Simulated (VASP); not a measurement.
OSZICAR of a VASP run on HfS2 (1T layered):

**OSZICAR**
```
       N       E                     dE             d eps       ncg     rms          rms(c)
DAV:   1     0.890196621974E+02    0.89020E+02   -0.10924E+04   840   0.127E+03
DAV:   2    -0.215503758098E+02   -0.11057E+03   -0.10832E+03  1071   0.257E+02
DAV:   3    -0.264998213944E+02   -0.49494E+01   -0.49399E+01  1162   0.497E+01
DAV:   4    -0.265530523058E+02   -0.53231E-01   -0.53215E-01  1120   0.605E+00
DAV:   5    -0.265542573970E+02   -0.12051E-02   -0.12050E-02  1169   0.811E-01    0.551E+01
DAV:   6    -0.250098878415E+02    0.15444E+01   -0.52070E+00   994   0.114E+01    0.398E+01
DAV:   7    -0.249245664260E+02    0.85321E-01   -0.15601E+00  1134   0.791E+00    0.326E+00
DAV:   8    -0.248760660455E+02    0.48500E-01   -0.21225E-01  1029   0.308E+00    0.191E+00
DAV:   9    -0.248720146773E+02    0.40514E-02   -0.37198E-02  1155   0.119E+00    0.734E-01
DAV:  10    -0.248720946678E+02   -0.79990E-04   -0.29063E-03  1106   0.339E-01    0.283E-01
DAV:  11    -0.248721715584E+02   -0.76891E-04   -0.55530E-04  1127   0.149E-01    0.470E-01
DAV:  12    -0.248720910524E+02    0.80506E-04   -0.31840E-04  1057   0.107E-01    0.513E-02
DAV:  13    -0.248720922766E+02   -0.12241E-05   -0.17553E-05  1181   0.300E-02    0.393E-03
DAV:  14    -0.248720922910E+02   -0.14484E-07   -0.37717E-07   770   0.460E-03
   1 F= -.24872092E+02 E0= -.24872092E+02  d E =-.248721E+02
```

**Question.** Which electronic solver shows in the log?

**Answer.** It is blocked Davidson (ALGO = Normal, or the opening steps of other solvers). The INCAR had ALGO = Normal.

**Question.** Can the final energy be trusted as converged?

**Answer.** Self-consistency was reached. It stopped with EDIFF = 1E-6, NELM = 100, NSW = 40 and EDIFFG = -0.02 after 1 ionic step (LDA (Ceperley-Alder, Perdew-Zunger), plane waves, VASP's LDA PAW potentials (set 64)).

The compound is HfS2 in the 1T layered structure. It was relaxed first, which changed the volume by -7 %.
